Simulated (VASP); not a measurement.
# ThSb (Fm-3m) in VASP: notebook, part 2 of 2

VASP 6.6.1. Earlier steps stand in the parts before.

## Step 5: Single point, PBEsol

This run uses another cell than the first one, of 34.05 Å³/atom, 1.092 times its volume.

INCAR reads:

```
PREC = Accurate ; ENCUT = 520
EDIFF = 1E-6 ; ISMEAR = 0
SIGMA = 0.1 ; LREAL = F
LASPH = T ; NELM = 100
ALGO = Normal ; ISIF = 2
LWAVE = F ; LCHARG = F
GGA = PS ; NBANDS = 16
```

KPOINTS reads:

```
regular mesh
0
Gamma
  6 6 6
```

POSCAR reads:

```
ThSb
1.0
    0.0000000000      3.2410867411      3.2410867411
    3.2410867411      0.0000000000      3.2410867411
    3.2410867411      3.2410867411      0.0000000000
Th Sb
1 1
Direct
    0.5000000000      0.5000000000      0.5000000000
    0.0000000000      0.0000000000      0.0000000000
```

Potentials or basis: VASP PAW PBE potentials, release 64 (Th, Sb).

Launch:

```sh
$ cat potpaw_PBE.64/Th/POTCAR potpaw_PBE.64/Sb/POTCAR > POTCAR
$ mpirun -np 1 vasp_std > vasp.out
```

OUTCAR:

```text
PREC = Accurate
   ENCUT = 520
   EDIFF = 1E-6
   ISMEAR = 0
   LREAL = F
   LASPH = T
   NELM = 100
   ISIF = 2
   GGA = PS

 ion  position               nearest neighbor table
   1  0.500  0.500  0.500-   2 3.24   2 3.24   2 3.24   2 3.24   2 3.24   2 3.24
   2  0.000  0.000  0.000-   1 3.24   1 3.24   1 3.24   1 3.24   1 3.24   1 3.24

  LATTYP: Found a face centered cubic cell.
 ALAT       =     6.4821734822

  Lattice vectors:

 A1 = (   0.0000000000,   3.2410867411,   3.2410867411)
 A2 = (   3.2410867411,   0.0000000000,   3.2410867411)
 A3 = (   3.2410867411,   3.2410867411,   0.0000000000)

Analysis of symmetry for initial positions (statically):
=====================================================================
 Subroutine PRICEL returns:
 Original cell was already a primitive cell.

 Routine SETGRP: Setting up the symmetry group for a
 face centered cubic supercell.

 Subroutine GETGRP returns: Found 48 space group operations
 (whereof 48 operations were pure point group operations)
 out of a pool of 48 trial point group operations.

The static configuration has the point symmetry O_h .

Analysis of symmetry for dynamics (positions and initial velocities):
=====================================================================
 Subroutine PRICEL returns:
 Original cell was already a primitive cell.

 Routine SETGRP: Setting up the symmetry group for a
 face centered cubic supercell.

 Subroutine GETGRP returns: Found 48 space group operations
 (whereof 48 operations were pure point group operations)
 out of a pool of 48 trial point group operations.

The dynamic configuration has the point symmetry O_h .

 Subroutine INISYM returns: Found 48 space group operations
 (whereof 48 operations are pure point group operations),
 and found     1 'primitive' translations

----------------------------------------------------------------------------------------

                                     Primitive cell

  volume of cell :      68.0929

  direct lattice vectors                    reciprocal lattice vectors
     0.000000000  3.241086741  3.241086741    -0.154269244  0.154269244  0.154269244
     3.241086741  0.000000000  3.241086741     0.154269244 -0.154269244  0.154269244
     3.241086741  3.241086741  0.000000000     0.154269244  0.154269244 -0.154269244

  length of vectors
     4.583588826  4.583588826  4.583588826     0.267202168  0.267202168  0.267202168

  position of ions in fractional coordinates (direct lattice)
     0.500000000  0.500000000  0.500000000
     0.000000000  0.000000000  0.000000000

  ion indices of the primitive-cell ions
   primitive index   ion index
                 1           1
                 2           2

----------------------------------------------------------------------------------------

 KPOINTS: regular mesh

Automatic generation of k-mesh.
 Grid dimensions read from file:
 generate k-points for:    6    6    6

 Generating k-lattice:

  Cartesian coordinates                     Fractional coordinates (reciprocal lattice)
    -0.025711541  0.025711541  0.025711541     0.166666667  0.000000000  0.000000000
     0.025711541 -0.025711541  0.025711541     0.000000000  0.166666667  0.000000000
     0.025711541  0.025711541 -0.025711541     0.000000000  0.000000000  0.166666667

  Length of vectors
     0.044533695  0.044533695  0.044533695

  Shift w.r.t. Gamma in fractional coordinates (k-lattice)
     0.000000000  0.000000000  0.000000000

 Subroutine IBZKPT returns following result:
 ===========================================

 Found     16 irreducible k-points:

 Following reciprocal coordinates:
            Coordinates               Weight
  0.000000  0.000000  0.000000      1.000000
  0.166667  0.000000  0.000000      8.000000
  0.333333  0.000000  0.000000      8.000000
  0.500000  0.000000  0.000000      4.000000
  0.166667  0.166667  0.000000      6.000000
  0.333333  0.166667  0.000000     24.000000
[... 8 lines left out ...]
 -0.333333  0.333333  0.166667     24.000000
 -0.333333  0.500000  0.166667     12.000000
   k-points           NKPTS =     16   k-points in BZ     NKDIM =     16   number of bands    NBANDS=     16
   number of dos      NEDOS =    301   number of ions     NIONS =      2
   total plane-waves  NPLWV =  46656
   dimension x,y,z NGX =    36 NGY =   36 NGZ =   36
   dimension x,y,z NGXF=    72 NGYF=   72 NGZF=   72
   ions per type =               1   1
   NGX,Y,Z   is equivalent  to a cutoff of  13.06, 13.06, 13.06 a.u.
   NGXF,Y,Z  is equivalent  to a cutoff of  26.11, 26.11, 26.11 a.u.
 SYSTEM =  unknown system
   PREC   = accura    normal or accurate (medium, high low for compatibility)
   ISTART =      0    job   : 0-new  1-cont  2-samecut
   ICHARG =      2    charge: 1-file 2-atom 10-const
   ISPIN  =      1    spin polarized calculation?
   LNONCOLLINEAR =      F non collinear calculations
   LSORBIT =      F    spin-orbit coupling
   LASPH  =      T    aspherical Exc in radial PAW
   ENCUT  =  520.0 eV  38.22 Ry    6.18 a.u.   8.52  8.52  8.52*2*pi/ulx,y,z
   NELM   =    100;   NELMIN=  2; NELMDL= -5     # of ELM steps
   EDIFF  = 0.1E-05   stopping-criterion for ELM
   LREAL  =      F    real-space projection
   EDIFFG = 0.1E-04   stopping-criterion for IOM
   NSW    =      0    number of steps for IOM
   IBRION =     -1    ionic relax: 0-MD 1-quasi-New 2-CG
   NFREE  =      0    steps in history (QN), initial steepest desc. (CG)
   ISIF   =      2    stress and relaxation
   ISYM   =      2    0-nonsym 1-usesym 2-fastsym
   POTIM  = 0.5000    time-step for ionic-motion
   TEBEG  =    0.0;   TEEND  =   0.0 temperature during run
   PSTRESS=    0.0 pullay stress
   NELECT =      17.0000    total number of electrons
   NUPDOWN=      -1.0000    fix difference up-down
   EMIN   =  10.00;   EMAX   =-10.00  energy-range for DOS
   EFERMI =   0.00;   METHOD = LEGACY
   ISMEAR =     0;   SIGMA  =   0.10  broadening in eV -4-tet -1-fermi 0-gaus
   EFERMI_NEDOS =   21; number of points for ismear=-14 and -15
   IALGO  =     38    algorithm
   IMIX   =      4    mixing-type and parameters
     AMIX     =   0.40;   BMIX     =  1.00
     AMIX_MAG =   1.60;   BMIX_MAG =  1.00
  volume/ion in A,a.u.               =      34.05       229.76
  Fermi-wavevector in a.u.,A,eV,Ry     =   1.030838  1.948002 14.457922  1.062627
  Thomas-Fermi vector in A             =   2.164956
   LORBIT       =      0    0 simple, 1 ext, 2 COOP (PROOUT), +10 PAW based schemes
   GGA     = PS    functional components
   LHFCALC =     F    Hartree Fock is set to
   AEXX    =    0.0000 exact exchange contribution
   IVDW    =     0    specifies the selected vdW correction
   LEPSILON=     F    determine dielectric tensor
   LRPA    =     F    only Hartree local field effects (RPA)
 non-spin polarized calculation
 Gauss-broadening in eV      SIGMA  =   0.10
  energy-cutoff  :      520.00
  volume of cell :       68.09
 maximum number of plane-waves:      1853
 NGX is ok and might be reduce to    36
   NGX = 17   NGY = 17   NGZ = 17

 number of electron      17.0000000 magnetization

 Free energy of the ion-electron system (eV)
  ---------------------------------------------------
  ext. energy  EPLUGINS =         0.00000000
  ---------------------------------------------------
  free energy    TOTEN  =       -14.35622453 eV

  energy without entropy =      -14.35184984  energy(sigma->0) =      -14.35403719

 E-fermi :   6.8206     XC(G=0):  -9.9509

 val. band max:        6.7642620888   @ k =   0.1667   0.0000   0.0000
 cond. band min:       6.9241183247   @ k =  -0.3333   0.3333   0.0000
 fundamental gap:      0.1598562359
 Fermi energy:         6.8206385825

 k-point     1 :       0.0000    0.0000    0.0000
  band No.  band energies     occupation
      1     -33.7210      2.00000
      2     -11.4712      2.00000
      3     -11.4712      2.00000
      4     -11.4712      2.00000
      5      -3.4184      2.00000
      6       5.6357      2.00000
[... 8 lines left out ...]
     15       8.5337      0.00000
     16       8.5340      0.00000
[... 267 lines left out ...]
 k-point    16 :      -0.3333    0.5000    0.1667
  band No.  band energies     occupation
      1     -33.7091      2.00000
      2     -11.6950      2.00000
      3     -11.6167      2.00000
      4     -11.5875      2.00000
      5      -2.4473      2.00000
      6       3.9650      2.00000
[... 8 lines left out ...]
     15       8.4550      0.00000
     16       9.1188      0.00000

------------------------ aborting loop because EDIFF is reached ----------------------------------------

  FORCE on cell =-STRESS in cart. coord.  units (eV):
  Direction    XX          YY          ZZ          XY          YZ          ZX
  --------------------------------------------------------------------------------------
  -------------------------------------------------------------------------------------
  Total       -2.6385254     -2.6385254     -2.6385254      0.0000000      0.0000000      0.0000000
  in kB      -62.0826021    -62.0826021    -62.0826021      0.0000000      0.0000000      0.0000000
  external PRESSURE =     -62.0826021 kB  Pullay stress =       0.0000000 kB

 VOLUME and BASIS-vectors are now :
 -----------------------------------------------------------------------------
  energy-cutoff  :      520.00
  volume of cell :       68.09
      direct lattice vectors                 reciprocal lattice vectors
     0.000000000  3.241086741  3.241086741    -0.154269244  0.154269244  0.154269244
     3.241086741  0.000000000  3.241086741     0.154269244 -0.154269244  0.154269244
     3.241086741  3.241086741  0.000000000     0.154269244  0.154269244 -0.154269244

 POSITION                                       TOTAL-FORCE (eV/Angst)
 -----------------------------------------------------------------------------------
      3.24109      3.24109      3.24109         0.000000      0.000000      0.000000
      0.00000      0.00000      0.00000        -0.000000     -0.000000     -0.000000
 -----------------------------------------------------------------------------------
    total drift:                                0.000000      0.000000      0.000000

  FREE ENERGIE OF THE ION-ELECTRON SYSTEM (eV)
  ---------------------------------------------------
  free  energy   TOTEN  =       -14.3562245293 eV

  energy  without entropy=      -14.3518498419  energy(sigma->0) =      -14.35403719
```

stdout:

```text
POSCAR found type information on POSCAR ThSb
 POSCAR found :  2 types and       2 ions
 scaLAPACK will be used
 -----------------------------------------------------------------------------
|                                                                             |
|                                                                             |
|     You enforced a specific xc type in the INCAR file but a different       |
|     I HOPE YOU KNOW WHAT YOU ARE DOING!                                     |
|                                                                             |
 -----------------------------------------------------------------------------

 LDA part: xc-table for (Slater+PW92), standard interpolation
 POSCAR, INCAR and KPOINTS ok, starting setup
 FFT: planning ... GRIDC
 FFT: planning ... GRID_SOFT
 FFT: planning ... GRID
 WAVECAR not read
 entering main loop
```

Run time: 9.9 s. Hardware: 1 thread of Intel Xeon 6975P-C (Granite Rapids), shared host; peak memory 0.21 GiB.

What came out:

* Free energy: -14.3562 eV
* Pressure: -6.2 GPa
* Band gap on the k mesh: none (metal or under the smearing width)

Caveat: the PAW data sets were made with another functional, which shifts forces and pressure a little; spin-orbit coupling is left out, which moves the levels of the heavy elements.

## Step 6: Overview

```csv
task,cell,k mesh,cutoff (eV),smearing,gap on the mesh (eV),pressure (GPa)
single point,"Fm-3m, 31.17 Å³/atom",12 × 12 × 12,520,gaussian 0.1 eV,none,0.1
relaxation of cell and atoms,relaxed,12 × 12 × 12,600,gaussian 0.1 eV,none,0.0
single point,"Fm-3m, 31.17 Å³/atom",12 × 12 × 12,520,gaussian 0.15 eV,none,0.2
single point,"Fm-3m, 34.05 Å³/atom",6 × 6 × 6,520,gaussian 0.1 eV,none,-6.2
```

Alike in all rows: level PBEsol; potentials or basis VASP PAW PBE potentials, release 64 (Th, Sb); no spin polarisation.

Every run on the cell as given and a fine mesh finds a metal.

Caveats: the PAW data sets were made with another functional, which shifts forces and pressure a little; spin-orbit coupling is left out, which moves the levels of the heavy elements.

Absolute energies hang on the potentials; compare differences alone.
